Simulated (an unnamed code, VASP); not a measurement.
# Zr2CO2 (Zr2CO2 MXene, 4 layers): VASP beside the unnamed code, part 2 of 2

One calculation is typed for both programs; each brings its own data sets. How far apart do they land? The cell is taken from a series of runs on this material, whose earlier steps may have relaxed, scaled, displaced or heated it; both programs get it as it stands.

VASP 6.6.1 and the unnamed code.

So far: Set-up; VASP: single point, PBE with D3(BJ).

**3. The unnamed code: single point, PBE with D3(BJ)**

Level of this step: the unnamed code beside VASP: Kohn-Sham DFT, plane waves, PBE with D3(BJ) (unnamed code).

The unnamed code runs on its default PAW (the set named soft_2) files.

The same cell, functional and mesh now go to the unnamed code, which takes its cutoff from its data sets.

Input file input.yaml:

```yaml
crystal:
  lattice:
    - [6.7524, 0.0, 0.0]
    - [-3.3762, 5.84775, 0.0]
    - [0.0, 0.0, 40.78]
  atoms:
    - { symbol: C, position: [0.00404, 0.00017, 0.22835] }
    - { symbol: Zr, position: [0.16704, 0.33497, 0.26193] }
    - { symbol: Zr, position: [0.33202, 0.1635, 0.19448] }
    - { symbol: O, position: [0.33551, 0.16654, 0.28419] }
    - { symbol: O, position: [0.16881, 0.33586, 0.17151] }
    - { symbol: C, position: [0.00351, 0.50165, 0.2282] }
    - { symbol: Zr, position: [0.16715, 0.83519, 0.26144] }
    - { symbol: Zr, position: [0.33121, 0.66489, 0.19415] }
    - { symbol: O, position: [0.33593, 0.66698, 0.28433] }
    - { symbol: O, position: [0.16337, 0.83428, 0.17136] }
    - { symbol: C, position: [0.49751, 0.99558, 0.2283] }
    - { symbol: Zr, position: [0.6677, 0.33459, 0.26154] }
    - { symbol: Zr, position: [0.83174, 0.16714, 0.19407] }
    - { symbol: O, position: [0.83438, 0.1682, 0.28441] }
    - { symbol: O, position: [0.66602, 0.33446, 0.17153] }
    - { symbol: C, position: [0.49717, 0.49893, 0.22794] }
    - { symbol: Zr, position: [0.66697, 0.83423, 0.26152] }
    - { symbol: Zr, position: [0.83586, 0.66864, 0.19466] }
    - { symbol: O, position: [0.83563, 0.66683, 0.28463] }
    - { symbol: O, position: [0.66606, 0.83417, 0.17211] }
    - { symbol: C, position: [0.99932, 0.00106, 0.41044] }
    - { symbol: Zr, position: [0.16655, 0.33209, 0.44427] }
    - { symbol: Zr, position: [0.33832, 0.16875, 0.37657] }
    - { symbol: O, position: [0.3311, 0.16528, 0.46665] }
    - { symbol: O, position: [0.16821, 0.33432, 0.35418] }
    - { symbol: C, position: [0.00245, 0.50316, 0.41034] }
    - { symbol: Zr, position: [0.1682, 0.83495, 0.44432] }
    - { symbol: Zr, position: [0.33239, 0.6667, 0.37668] }
    - { symbol: O, position: [0.33379, 0.66827, 0.4668] }
    - { symbol: O, position: [0.16543, 0.83149, 0.35355] }
    - { symbol: C, position: [0.5011, 0.00124, 0.41046] }
    - { symbol: Zr, position: [0.66522, 0.33117, 0.44395] }
    - { symbol: Zr, position: [0.83564, 0.16572, 0.37638] }
    - { symbol: O, position: [0.83473, 0.16965, 0.46664] }
    - { symbol: O, position: [0.66523, 0.33266, 0.35389] }
    - { symbol: C, position: [0.49965, 0.50014, 0.4104] }
    - { symbol: Zr, position: [0.66684, 0.83411, 0.44408] }
    - { symbol: Zr, position: [0.83301, 0.66771, 0.37694] }
    - { symbol: O, position: [0.83546, 0.66831, 0.46707] }
    - { symbol: O, position: [0.66487, 0.82846, 0.35393] }
    - { symbol: C, position: [0.99981, 0.00213, 0.59003] }
    - { symbol: Zr, position: [0.16633, 0.33536, 0.62304] }
    - { symbol: Zr, position: [0.33231, 0.16612, 0.55683] }
    - { symbol: O, position: [0.3352, 0.16705, 0.64627] }
    - { symbol: O, position: [0.16737, 0.33307, 0.53344] }
    - { symbol: C, position: [0.99978, 0.5004, 0.58992] }
    - { symbol: Zr, position: [0.16479, 0.8338, 0.62335] }
    - { symbol: Zr, position: [0.33586, 0.66663, 0.55621] }
    - { symbol: O, position: [0.33681, 0.66889, 0.64645] }
    - { symbol: O, position: [0.16558, 0.83403, 0.53344] }
    - { symbol: C, position: [0.50258, 0.00105, 0.58997] }
    - { symbol: Zr, position: [0.66503, 0.33369, 0.62305] }
    - { symbol: Zr, position: [0.83208, 0.16468, 0.5566] }
    - { symbol: O, position: [0.83558, 0.16935, 0.64616] }
    - { symbol: O, position: [0.66712, 0.33436, 0.53345] }
    - { symbol: C, position: [0.50152, 0.50295, 0.5899] }
    - { symbol: Zr, position: [0.66344, 0.82998, 0.62355] }
    - { symbol: Zr, position: [0.83071, 0.66557, 0.5564] }
    - { symbol: O, position: [0.83484, 0.66636, 0.64631] }
    - { symbol: O, position: [0.66822, 0.83158, 0.53343] }
    - { symbol: C, position: [0.00078, 0.00289, 0.77226] }
    - { symbol: Zr, position: [0.16546, 0.33206, 0.80531] }
    - { symbol: Zr, position: [0.33608, 0.17063, 0.73857] }
    - { symbol: O, position: [0.33357, 0.16522, 0.82844] }
    - { symbol: O, position: [0.16499, 0.33403, 0.71563] }
    - { symbol: C, position: [0.00056, 0.49811, 0.77171] }
    - { symbol: Zr, position: [0.16658, 0.83207, 0.80581] }
    - { symbol: Zr, position: [0.33358, 0.66752, 0.73901] }
    - { symbol: O, position: [0.3368, 0.66827, 0.82777] }
    - { symbol: O, position: [0.16578, 0.83007, 0.71549] }
    - { symbol: C, position: [0.50117, 0.00191, 0.77208] }
    - { symbol: Zr, position: [0.66608, 0.3362, 0.80525] }
    - { symbol: Zr, position: [0.8319, 0.16617, 0.73818] }
    - { symbol: O, position: [0.83219, 0.16602, 0.82803] }
    - { symbol: O, position: [0.66543, 0.33157, 0.71491] }
    - { symbol: C, position: [0.50245, 0.49967, 0.77168] }
    - { symbol: Zr, position: [0.66781, 0.83435, 0.80599] }
    - { symbol: Zr, position: [0.83633, 0.66926, 0.73823] }
    - { symbol: O, position: [0.83647, 0.66944, 0.82837] }
    - { symbol: O, position: [0.66664, 0.83308, 0.71548] }
kpoints:
  mp_grid: { grid: [3, 3, 1] }
hamiltonian:
  xc: pbe
  dispersion: d3bj
scf:
  occupations: { method: fixed }
output:
  forces: true
```

Run with:

```bash
dft run input.yaml --threads 4 --pin off --max-ram 15872MiB --backend cpu --events-out ev --progress --plain --runs-dir out
```

Numbers of over 12 decimals in the logs are rounded to 6 here.

The program printed:

```text
Engine: dft, aarch64-unknown-linux-gnu
Pseudopotentials: kind: paw
Pseudopotential: C, paw, valence charge 4, recommended cutoff 420 eV (normal), C.paw
Pseudopotential: Zr, paw, valence charge 12, recommended cutoff 420 eV (normal), Zr.paw
Pseudopotential: O, paw, valence charge 6, recommended cutoff 420 eV (normal), O.paw
Functional definition: PBE
  parameter kappa = 0.804
  parameter beta = 0.066725
  exchange = pbe_x(kappa = kappa, mu = beta*pi^2/3)
  correlation = pbe_c(beta = beta)
Crystal: 80 atoms, lattice volume = 1610.253 Å³
Basis set: ecut = 420 eV, 31517 PW (Γ), exchange–correlation on 96×96×576 points (8 copies of the dense FFT grid, shifted against one another)
Bands: 400, of which v1, the nominal top of the filled ones, is band 320 counted from 1 (319 counted from 0)
Symmetry: 1 space group operations
Space group: P1 (ITA 1), of the structure as read, at distance tolerance 1.2e-4 Å
k-points: 5 of 9 (time reversal used)
Non-local potential: C, projectors of the file, l = 0: 2, l = 1: 2, l = 2: 1
Non-local potential: Zr, projectors of the file, l = 0: 3, l = 1: 2, l = 2: 2, l = 3: 2
Non-local potential: O, projectors of the file, l = 0: 2, l = 1: 2, l = 2: 1
PAW form: soft (Blöchl's): semilocal exchange-correlation on the pseudo side does not see the compensation charge
PAW one-centre angular grid: C, 110 points (default); XC on 64 Gauss nodes
PAW one-centre angular grid: Zr, 590 points (default); XC on 64 Gauss nodes
PAW one-centre angular grid: O, 110 points (default); XC on 64 Gauss nodes
Initial density: superposition of atomic densities (neutral atoms: chi_scale 0, normalization atom), corrected by the library's trained network
Initial wavefunctions: pseudopotential atomic-orbital guess
Functional: x = pbe(κ = 0.804, μ = 0.219515), c = pbe(β = 0.066725)
SCF iter   1: F=—  HF=-156172.105070 eV  |F-HF|=—  |Δ(HF+E_count)|=         —  Δρ=4.90e-3  dr2=5.66e-1  ethr=1.77e-3  ⟨swp⟩=4.0  Hψ=6384  notcnv=0  defer=364
preconditioner: auto → Resta (q_TF=auto, 2.339 Å⁻¹)  ε∞=4.9  [insulator: Δε(μ)=0.978 eV  Ē_g=9.221 eV  n_scr=384 (ndim 8)  ℏωp=18.1 eV  f_vac=0.313  ε∞_Penn≈4.9  vacuum switching on, ρ_ref=6.2e-3 e/Å³]
SCF iter   2: F=—  HF=-156172.025072 eV  |F-HF|=—  |Δ(HF+E_count)|=   8.00e-2  Δρ=2.04e-3  dr2=5.64e-2  ethr=8.84e-5  ⟨swp⟩=2.0  Hψ=2947  notcnv=0  defer=388
SCF iter   3: F=—  HF=-156172.019562 eV  |F-HF|=—  |Δ(HF+E_count)|=   5.51e-3  Δρ=1.03e-3  dr2=1.82e-2  ethr=8.82e-6  ⟨swp⟩=2.0  Hψ=2446  notcnv=0  defer=390
SCF iter   4: F=—  HF=-156172.020020 eV  |F-HF|=—  |Δ(HF+E_count)|=   4.58e-4  Δρ=5.06e-4  dr2=6.24e-3  ethr=2.85e-6  ⟨swp⟩=2.2  Hψ=2610  notcnv=0  defer=390
SCF iter   5: F=—  HF=-156172.019300 eV  |F-HF|=—  |Δ(HF+E_count)|=   7.19e-4  Δρ=1.52e-4  dr2=4.50e-4  ethr=9.75e-7  ⟨swp⟩=2.0  Hψ=2603  notcnv=0  defer=377
SCF iter   6: F=—  HF=-156172.019343 eV  |F-HF|=—  |Δ(HF+E_count)|=   4.25e-5  Δρ=8.09e-5  dr2=2.05e-4  ethr=7.03e-8  ⟨swp⟩=3.2  Hψ=2909  notcnv=0  defer=364
SCF iter   7: F=—  HF=-156172.019322 eV  |F-HF|=—  |Δ(HF+E_count)|=   2.08e-5  Δρ=3.82e-5  dr2=3.02e-5  ethr=3.21e-8  ⟨swp⟩=2.0  Hψ=2501  notcnv=0  defer=364
SCF iter   8: F=—  HF=-156172.019529 eV  |F-HF|=—  |Δ(HF+E_count)|=   2.07e-4  Δρ=1.59e-5  dr2=5.31e-6  ethr=4.73e-9  ⟨swp⟩=2.0  Hψ=2592  notcnv=0  defer=364
SCF iter   9: F=—  HF=-156172.019529 eV  |F-HF|=—  |Δ(HF+E_count)|=   3.45e-7  Δρ=1.05e-5  dr2=2.21e-6  ethr=8.30e-10  ⟨swp⟩=2.8  Hψ=2822  notcnv=0  defer=364
SCF iter  10: F=—  HF=-156172.019529 eV  |F-HF|=—  |Δ(HF+E_count)|=   3.31e-7  Δρ=2.92e-6  dr2=1.98e-7  ethr=3.46e-10  ⟨swp⟩=2.0  Hψ=2647  notcnv=0  defer=364
SCF iter  11: F=—  HF=-156172.019529 eV  |F-HF|=—  |Δ(HF+E_count)|=   6.66e-9  Δρ=2.43e-6  dr2=1.50e-7  ethr=1.56e-11  ⟨swp⟩=4.8  Hψ=6237  notcnv=0
SCF iter  12: F=-156172.019529 eV  HF=-156172.019529 eV  |F-HF|=1.28e-9  |Δ(HF+E_count)|=   2.02e-8  Δρ=6.70e-7  dr2=1.05e-8  ethr=1.56e-11  ⟨swp⟩=2.0  Hψ=5075  notcnv=0
SCF 1 converged in 12 iterations: F = -156172.019529 eV  dr2 = 1.05e-8
  greatest PAW one-centre occupation: 0.995 electrons in one spin orbital (limit 2), on the Zr atom at site 76 (counted from 0), in its partial waves of l = 0
SCF converged after 12 iterations
Free energy (F): -156172.019529 eV
Harris-Foulkes:  -156172.019529 eV  (|F-HF|=1.28e-9)
Internal energy: -156172.019529 eV  (E = F + TS)
E sigma→0 (E₀):  -156172.019529 eV
Fermi energy:    6.009430 eV
--- Per-component energies (eV) ---
  E_band       = -6798.074410
  E_kinetic    = 17627.216648
  E_local      = -553639.441187  (includes V_loc(G=0)·N_el)
  E_nonlocal   = 4403.617401
  E_hartree    = 269333.554020
  E_xc         = -8329.843971
  E_vxc        = -10107.367460  (∫ρ·V_xc dr)
  E_paw        = -101118.861424  (= ΣΔE_a)
  E_vpaw       = -3749.277008  (= ΣTr[D̂ρ^β])
  E_aug_tail   = 0.078211  (compensation charges beyond the density's cutoff)
  E_ewald      = 215571.007846
  E_disp       = -19.347072  (pairwise vdW)
  E_smearing   = -0.000000  (= −TS)
  E_closure    = 0.000000  (closes the sum)
  Σ components = -156172.019529   (vs F -156172.019529, Δ=0.00e0)
--- Forces (eV/Å), atoms counted from 1 ---
  atom   1  C     -0.24984295    -0.03884355    -0.21007072
  atom   2  Zr     0.16925891     0.02249363     0.77880590
  atom   3  Zr    -0.10632793     0.37109672    -0.62676892
  atom   4  O     -0.05286753     0.09819238    -0.44340273
  atom   5  O     -0.13329492    -0.22280398     0.55626672
  atom   6  C     -0.23616262    -0.14488558    -0.20142734
  atom   7  Zr     0.10175196    -0.08115321     1.09842262
  atom   8  Zr     0.19867826    -0.04699455    -0.47498820
  atom   9  O     -0.02983731    -0.00321742    -0.47782363
  atom  10  O      0.16170904    -0.06280970     0.54163618
  atom  11  C      0.10615341     0.37532675    -0.27625556
  atom  12  Zr    -0.08076566     0.03654934     0.98337148
  atom  13  Zr     0.07634874     0.02879182    -0.56539415
  atom  14  O     -0.02538315    -0.04753535    -0.56122373
  atom  15  O      0.19102849    -0.11084664     0.64629280
  atom  16  C      0.22530810     0.09173398     0.05847987
  atom  17  Zr    -0.01105530    -0.14947711     0.96925680
  atom  18  Zr    -0.27506562    -0.14766613    -0.68478332
  atom  19  O     -0.13172973    -0.04932912    -0.68307523
  atom  20  O      0.09793783     0.07579189     0.39305475
  atom  21  C     -0.01389268    -0.02965683    -0.06112966
  atom  22  Zr    -0.11432764     0.20056286     0.61086324
  atom  23  Zr    -0.19960653    -0.16141791    -0.78664098
  atom  24  O      0.09494775     0.10748955    -0.41948951
[...]
atom  73  Zr     0.05928680     0.04937628    -1.00556854
  atom  74  O      0.07560364     0.06814268    -0.42437937
  atom  75  O      0.00928978     0.12370771     0.80046614
  atom  76  C     -0.07703124    -0.04309179     0.17663691
  atom  77  Zr     0.00838547     0.22722328     0.49467798
  atom  78  Zr    -0.05261674    -0.05544335    -1.06365249
  atom  79  O     -0.08130884    -0.13206698    -0.50586817
  atom  80  O      0.06111247     0.00330411     0.68054935
  max |Σ_I F_I| component: 9.04e-6 eV/Å
```

Run time: 3.2 min. Hardware: 4 threads of Arm Neoverse V1, shared host; peak memory 8.1 GiB.

Reading the cycles: dr2 is the Hartree energy of the density residual (eV), the measure of convergence; HF is the Harris–Foulkes estimate of the energy, which meets the free energy F at convergence.

**4. Side by side**

Known differences besides the potentials themselves: fixed occupations in the unnamed code, narrow Gaussian smearing in VASP; the cutoff is 420 eV in the unnamed code and 520 eV in VASP (PREC = Accurate, projectors in real space). Total energies have different zeros and are not compared.

Compared:

| quantity | unnamed code | VASP | difference |
| --- | --- | --- | --- |
| gap on the k mesh (eV) | 0.769 | 0.767 | +0.002 |

Forces on 10 of the 80 atoms, those with the largest forces and the largest differences (eV/Å; atoms numbered as in POSCAR):

| atom | unnamed code x, y, z | VASP x, y, z |
| --- | --- | --- |
| Zr33 | -0.190, -0.206, 1.285 | -0.189, -0.206, 1.284 |
| Zr34 | -0.009, -0.155, -1.372 | -0.007, -0.155, -1.369 |
| Zr36 | -0.440, -0.021, -1.093 | -0.443, -0.020, -1.093 |
| Zr37 | 0.324, -0.147, 1.318 | 0.325, -0.148, 1.315 |
| Zr39 | 0.078, 0.435, 1.141 | 0.081, 0.439, 1.139 |
| Zr40 | 0.392, 0.000, -1.188 | 0.395, 0.000, -1.187 |
| Zr44 | -0.049, -0.016, -1.295 | -0.048, -0.016, -1.292 |
| O62 | 0.097, -0.006, 0.525 | 0.101, -0.004, 0.498 |
| O65 | -0.102, 0.017, -0.692 | -0.104, 0.015, -0.666 |
| O71 | -0.097, 0.053, -0.641 | -0.098, 0.053, -0.616 |

The forces differ by 7.7 meV/Å r.m.s., which is 1.8 % of the r.m.s. force of 0.417 eV/Å (both taken over all components). A gap on the mesh is an upper bound, since the band edges may lie between its points. Where the cell holds vacuum, a pressure given here is an average over it and none of the material.

**5. What came out**

```yaml
r_m_s_force_difference_single_point_pbe_with_d3_bj: 1.8 % of the r.m.s. force
```

The r.m.s. force difference is 1.8 % of the r.m.s. force (single point, PBE with D3(BJ)), within the 3 % picked in this series as the mark of a large difference. Such differences can come from data sets, numerical settings and the points named under the comparisons, not from the functional's error against experiment.

[Lines on the potential files, build, host, timing and source positions are cut from VASP's logs without a mark.]

[Logs are printed without paths, hosts, clocks, repeated set-up lines and the standing remarks that a program may print on its own settings, such as how far it seeks lower states.]

[Hosts, paths, dates, database ids (printed as entryN), source tags and the programs' standing remarks are cut or masked in the printed files.]

[VASP runs that did not converge can be left out without a line of their own.]
